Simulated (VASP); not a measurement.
# Ta4H2S8N in VASP: single point with PBE+D3(BJ)

Aim: the single point of Ta4H2S8N with PBE+D3(BJ).

All numbers are computed with VASP 6.6.1; they aren't measurements. Logs are shortened: lines on timing, memory, paths and dates and some standing lists are left out, and cuts for length are marked.

### 1 The slab as given

The cell holds a slab with vacuum, 15 atoms: a = 6.680 Å, b = 6.680 Å, c = 15.150 Å, α = 90.00°, β = 90.00°, γ = 120.00°.

The cell was built by a generator and needn't be a form met in nature.

### 2 Single point, PBE+D3(BJ)

INCAR reads:

```
  PREC = Accurate
  ENCUT = 520
  EDIFF = 1E-6
  ISMEAR = -1
  SIGMA = 0.15
  LREAL = Auto
  LASPH = T
  NELM = 60
  ALGO = Fast
  ISIF = 2
  LWAVE = F
  LCHARG = F
  GGA = PE
  IVDW = 12
  NBANDS = 62
```

KPOINTS reads:

```
Automatic mesh
0
Gamma
  3 3 1
```

POSCAR reads:

```
Ta4H2S8N
1.0
    6.6800000000      0.0000000000      0.0000000000
   -3.3400000000      5.7850500000      0.0000000000
    0.0000000000      0.0000000000     15.1500000000
Ta S N H
4 8 1 2
Direct
    0.0429554018     -0.0141445849      0.1696918354
    0.0582610738      0.5026083822      0.1571799120
    0.5501595238      0.0001326108      0.1581808109
    0.5446273220      0.5022760291      0.1572829959
    0.3984874700      0.1768616681      0.2611554616
    0.3730872870      0.1607062137      0.0600224481
    0.3849294037      0.6694141850      0.2632288889
    0.3848720492      0.6690812808      0.0528213307
    0.8786815303      0.1775212119      0.2610189601
    0.8879522512      0.1608206075      0.0600281072
    0.8376794835      0.5750266577      0.2706460075
    0.8855421147      0.6707676484      0.0606493895
   -0.0233191765      0.8545069113      0.3130496311
    0.1180665394      0.8855028912      0.3500491569
   -0.1352766739      0.8844138874      0.3495495640
```

Potentials or basis: VASP PAW PBE potentials, release 64 (Ta_pv, S, N, H).

Run with:

```
$ cat potpaw_PBE.64/Ta_pv/POTCAR potpaw_PBE.64/S/POTCAR potpaw_PBE.64/N/POTCAR potpaw_PBE.64/H/POTCAR > POTCAR
$ mpirun -np 1 vasp_std > vasp.out
```

OUTCAR:

```text
PREC = Accurate
   ENCUT = 520
   EDIFF = 1E-6
   ISMEAR = -1
   LREAL = Auto
   LASPH = T
   NELM = 60
   ISIF = 2
   GGA = PE
   IVDW = 12
 IVDW          = 12

 ion  position               nearest neighbor table
   1  0.043  0.986  0.170-  13 2.30  12 2.46   5 2.48   9 2.48  10 2.53   6 2.53  11 2.83   2 3.29
                             4 3.29   3 3.35   3 3.35   4 3.41   2 3.41
   2  0.058  0.503  0.157-   9 2.45  12 2.46   8 2.46  11 2.46  10 2.46   7 2.48   4 3.25   1 3.29
                             3 3.30   3 3.38   1 3.41   4 3.43
   3  0.550  0.000  0.158-   6 2.46  10 2.46   9 2.46   5 2.46   7 2.49   8 2.49   2 3.30   4 3.31
                             1 3.35   1 3.35   4 3.37   2 3.38
   4  0.545  0.502  0.157-   5 2.46  12 2.46  11 2.46   8 2.46   6 2.46   7 2.48   2 3.25   1 3.29
                             3 3.31   3 3.37   1 3.41   2 3.43
   5  0.398  0.177  0.261-   4 2.46   3 2.46   1 2.48
   6  0.373  0.161  0.060-   3 2.46   4 2.46   1 2.53
   7  0.385  0.669  0.263-   4 2.48   2 2.48   3 2.49
   8  0.385  0.669  0.053-   2 2.46   4 2.46   3 2.49
   9  0.879  0.178  0.261-   2 2.45   3 2.46   1 2.48
  10  0.888  0.161  0.060-   3 2.46   2 2.46   1 2.53
  11  0.838  0.575  0.271-  13 1.74   4 2.46   2 2.46   1 2.83
  12  0.886  0.671  0.061-   2 2.46   4 2.46   1 2.46
  13  0.977  0.855  0.313-  14 1.03  15 1.03  11 1.74   1 2.30
  14  0.118  0.886  0.350-  13 1.03
  15  0.865  0.884  0.350-  13 1.03

  LATTYP: Found a hexagonal cell.
 ALAT       =     6.6800000000
 C/A-ratio  =     2.2679640719

  Lattice vectors:

 A1 = (   6.6800000000,   0.0000000000,   0.0000000000)
 A2 = (  -3.3400000000,   5.7850500000,   0.0000000000)
 A3 = (   0.0000000000,   0.0000000000,  15.1500000000)

Analysis of symmetry for initial positions (statically):
=====================================================================
 Subroutine PRICEL returns:
 Original cell was already a primitive cell.

 Routine SETGRP: Setting up the symmetry group for a
 hexagonal supercell.

 Subroutine GETGRP returns: Found  1 space group operations
 (whereof  1 operations were pure point group operations)
 out of a pool of 24 trial point group operations.

The static configuration has the point symmetry C_1 .

Analysis of symmetry for dynamics (positions and initial velocities):
=====================================================================
 Subroutine PRICEL returns:
 Original cell was already a primitive cell.

 Routine SETGRP: Setting up the symmetry group for a
 hexagonal supercell.

 Subroutine GETGRP returns: Found  1 space group operations
 (whereof  1 operations were pure point group operations)
 out of a pool of 24 trial point group operations.

The dynamic configuration has the point symmetry C_1 .

 Subroutine INISYM returns: Found  1 space group operations
 (whereof  1 operations are pure point group operations),
 and found     1 'primitive' translations

----------------------------------------------------------------------------------------

                                     Primitive cell

  volume of cell :     585.4586

  direct lattice vectors                    reciprocal lattice vectors
     6.680000000  0.000000000  0.000000000     0.149700599  0.086429676  0.000000000
    -3.340000000  5.785050000  0.000000000     0.000000000  0.172859353  0.000000000
     0.000000000  0.000000000 15.150000000     0.000000000  0.000000000  0.066006601

  length of vectors
     6.680000000  6.680000262 15.150000000     0.172859360  0.172859353  0.066006601

  position of ions in fractional coordinates (direct lattice)
     0.042955402  0.985855415  0.169691835
     0.058261074  0.502608382  0.157179912
     0.550159524  0.000132611  0.158180811
     0.544627322  0.502276029  0.157282996
     0.398487470  0.176861668  0.261155462
     0.373087287  0.160706214  0.060022448
     0.384929404  0.669414185  0.263228889
     0.384872049  0.669081281  0.052821331
     0.878681530  0.177521212  0.261018960
     0.887952251  0.160820607  0.060028107
     0.837679483  0.575026658  0.270646007
[... 30 lines left out ...]

 Generating k-lattice:

  Cartesian coordinates                     Fractional coordinates (reciprocal lattice)
     0.049900200  0.028809892  0.000000000     0.333333333  0.000000000  0.000000000
     0.000000000  0.057619784  0.000000000     0.000000000  0.333333333  0.000000000
     0.000000000  0.000000000  0.066006601     0.000000000  0.000000000  1.000000000

  Length of vectors
     0.057619787  0.057619784  0.066006601

  Shift w.r.t. Gamma in fractional coordinates (k-lattice)
     0.000000000  0.000000000  0.000000000

 Subroutine IBZKPT returns following result:
 ===========================================

 Found      5 irreducible k-points:

 Following reciprocal coordinates:
            Coordinates               Weight
  0.000000  0.000000  0.000000      1.000000
  0.333333 -0.000000  0.000000      2.000000
  0.000000  0.333333  0.000000      2.000000
 -0.333333  0.333333  0.000000      2.000000
  0.333333  0.333333  0.000000      2.000000
   k-points           NKPTS =      5   k-points in BZ     NKDIM =      5   number of bands    NBANDS=     62
   number of dos      NEDOS =    301   number of ions     NIONS =     15
   total plane-waves  NPLWV = 300000
   dimension x,y,z NGX =    50 NGY =   50 NGZ =  120
   dimension x,y,z NGXF=   100 NGYF=  100 NGZF=  240
   ions per type =               4   8   1   2
   NGX,Y,Z   is equivalent  to a cutoff of  12.44, 12.44, 13.17 a.u.
   NGXF,Y,Z  is equivalent  to a cutoff of  24.89, 24.89, 26.34 a.u.
 SYSTEM =  unknown system
   PREC   = accura    normal or accurate (medium, high low for compatibility)
   ISTART =      0    job   : 0-new  1-cont  2-samecut
   ICHARG =      2    charge: 1-file 2-atom 10-const
   ISPIN  =      1    spin polarized calculation?
   LNONCOLLINEAR =      F non collinear calculations
   LSORBIT =      F    spin-orbit coupling
   LASPH  =      T    aspherical Exc in radial PAW
   ENCUT  =  520.0 eV  38.22 Ry    6.18 a.u.  12.42 12.42 28.17*2*pi/ulx,y,z
   NELM   =     60;   NELMIN=  2; NELMDL= -5     # of ELM steps
   EDIFF  = 0.1E-05   stopping-criterion for ELM
   LREAL  =      T    real-space projection
   EDIFFG = 0.1E-04   stopping-criterion for IOM
   NSW    =      0    number of steps for IOM
   IBRION =     -1    ionic relax: 0-MD 1-quasi-New 2-CG
   NFREE  =      0    steps in history (QN), initial steepest desc. (CG)
   ISIF   =      2    stress and relaxation
   ISYM   =      2    0-nonsym 1-usesym 2-fastsym
   POTIM  = 0.5000    time-step for ionic-motion
   TEBEG  =    0.0;   TEEND  =   0.0 temperature during run
   PSTRESS=    0.0 pullay stress
   NELECT =      99.0000    total number of electrons
   NUPDOWN=      -1.0000    fix difference up-down
   EMIN   =  10.00;   EMAX   =-10.00  energy-range for DOS
   EFERMI =   0.00;   METHOD = LEGACY
   ISMEAR =    -1;   SIGMA  =   0.15  broadening in eV -4-tet -1-fermi 0-gaus
   EFERMI_NEDOS =   21; number of points for ismear=-14 and -15
   IALGO  =     68    algorithm
   IMIX   =      4    mixing-type and parameters
     AMIX     =   0.40;   BMIX     =  1.00
     AMIX_MAG =   1.60;   BMIX_MAG =  1.00
  volume/ion in A,a.u.               =      39.03       263.39
  Fermi-wavevector in a.u.,A,eV,Ry     =   0.905290  1.710750 11.150660  0.819550
  Thomas-Fermi vector in A             =   2.028840
   LORBIT       =      0    0 simple, 1 ext, 2 COOP (PROOUT), +10 PAW based schemes
   GGA     = PE    functional components
   LHFCALC =     F    Hartree Fock is set to
   AEXX    =    0.0000 exact exchange contribution
   IVDW    =    12    specifies the selected vdW correction
   LEPSILON=     F    determine dielectric tensor
   LRPA    =     F    only Hartree local field effects (RPA)
 non-spin polarized calculation
 RMM-DIIS sequential band-by-band and
  energy-cutoff  :      520.00
  volume of cell :      585.46
 maximum number of plane-waves:     15861
 NGX is ok and might be reduce to    50
   NGX = 25   NGY = 25   NGZ = 57

 number of electron      99.0000001 magnetization

 Free energy of the ion-electron system (eV)
  ---------------------------------------------------
  ext. energy  EPLUGINS =         0.00000000
  ---------------------------------------------------
  free energy    TOTEN  =      -107.17233990 eV

  energy without entropy =     -106.79632168  energy(sigma->0) =     -106.98433079

 E-fermi :  -0.7303     XC(G=0):  -5.0206

 val. band max:       -0.8597714064   @ k =   0.0000   0.3333   0.0000
 cond. band min:      -0.6579617998   @ k =   0.3333   0.3333   0.0000
 fundamental gap:      0.2018096066
 Fermi energy:        -0.7303213515

 k-point     1 :       0.0000    0.0000    0.0000
  band No.  band energies     occupation
      1     -35.6973      2.00000
      2     -35.5782      2.00000
      3     -35.5678      2.00000
      4     -35.5109      2.00000
      5     -35.3659      2.00000
      6     -35.3336      2.00000
[... 309 lines left out ...]
     60       2.6533      0.00000
     61       2.8474      0.00000
 [bands above 61 left out]

------------------------ aborting loop because EDIFF is reached ----------------------------------------

 Edisp (eV)   -3.77250

 E8    (eV) :    -1.6689

  FORCE on cell =-STRESS in cart. coord.  units (eV):
  Direction    XX          YY          ZZ          XY          YZ          ZX
  --------------------------------------------------------------------------------------
  -------------------------------------------------------------------------------------
  Total       1.64667     3.82425    -0.23435    -0.01762    -0.08138     0.03384
  in kB       4.50632    10.46552    -0.64132    -0.04823    -0.22272     0.09260
  external pressure =        4.78 kB  Pullay stress =        0.00 kB

 VOLUME and BASIS-vectors are now :
 -----------------------------------------------------------------------------
  energy-cutoff  :      520.00
  volume of cell :      585.46
      direct lattice vectors                 reciprocal lattice vectors
     6.680000000  0.000000000  0.000000000     0.149700599  0.086429676  0.000000000
    -3.340000000  5.785050000  0.000000000     0.000000000  0.172859353  0.000000000
     0.000000000  0.000000000 15.150000000     0.000000000  0.000000000  0.066006601

 POSITION                                       TOTAL-FORCE (eV/Angst)
 -----------------------------------------------------------------------------------
     -3.00582      5.70322      2.57083        -0.002432     -0.024229     -0.013893
     -1.28953      2.90761      2.38128         0.010630     -0.006874     -0.026819
      3.67462      0.00077      2.39644         0.000977      0.011289      0.008057
      1.96051      2.90569      2.38284        -0.020962     -0.005477     -0.035781
      2.07118      1.02315      3.95651         0.007369      0.013997     -0.003610
      1.95546      0.92969      0.90934        -0.008387      0.007126      0.009081
      0.33549      3.87259      3.98792        -0.000624     -0.003093      0.003190
      0.33621      3.87067      0.80024         0.000453     -0.005000      0.000990
      5.27667      1.02697      3.95444         0.006442     -0.000865      0.009328
      5.39438      0.93036      0.90943         0.007921      0.006372      0.002406
      3.67511      3.32656      4.10029         0.010830      0.122144      0.085304
      3.67506      3.88042      0.91884        -0.003544      0.002056     -0.006744
      3.67017      4.94337      4.74270        -0.026053     -0.097018      0.006153
     -2.16890      5.12268      5.30324        -0.006462     -0.011399     -0.017099
      2.82241      5.11638      5.29568         0.023843     -0.009028     -0.020563
 -----------------------------------------------------------------------------------
    total drift:                               -0.001054      0.004804     -0.000319

  FREE ENERGIE OF THE ION-ELECTRON SYSTEM (eV)
  ---------------------------------------------------
  free  energy   TOTEN  =      -110.9448432680 eV

  energy  without entropy=     -110.5688250487  energy(sigma->0) =     -110.75683416
```

It took 4.6 min on 1 thread of Intel Xeon Platinum 8559C (Emerald Rapids), shared host; peak memory 0.67 GiB.

What came out:

```yaml
Free_energy: -110.9448 eV
Largest_force: 0.149 eV/Å
Band_gap_on_the_k_mesh: none (metal or under the smearing width)
Dispersion_energy_per_atom: -0.252 eV
```

Forces on the atoms (eV/Å):
```
Ta  -0.002 -0.024 -0.014
Ta   0.011 -0.007 -0.027
Ta   0.001  0.011  0.008
Ta  -0.021 -0.005 -0.036
S    0.007  0.014 -0.004
S   -0.008  0.007  0.009
S   -0.001 -0.003  0.003
S    0.000 -0.005  0.001
S    0.006 -0.001  0.009
S    0.008  0.006  0.002
S    0.011  0.122  0.085
S   -0.004  0.002 -0.007
N   -0.026 -0.097  0.006
H   -0.006 -0.011 -0.017
H    0.024 -0.009 -0.021
```

Caveat: the k mesh is coarse (spacing up to 0.36 Å⁻¹), so the values aren't converged. Spin-orbit coupling is left out, which matters for the levels of Ta.
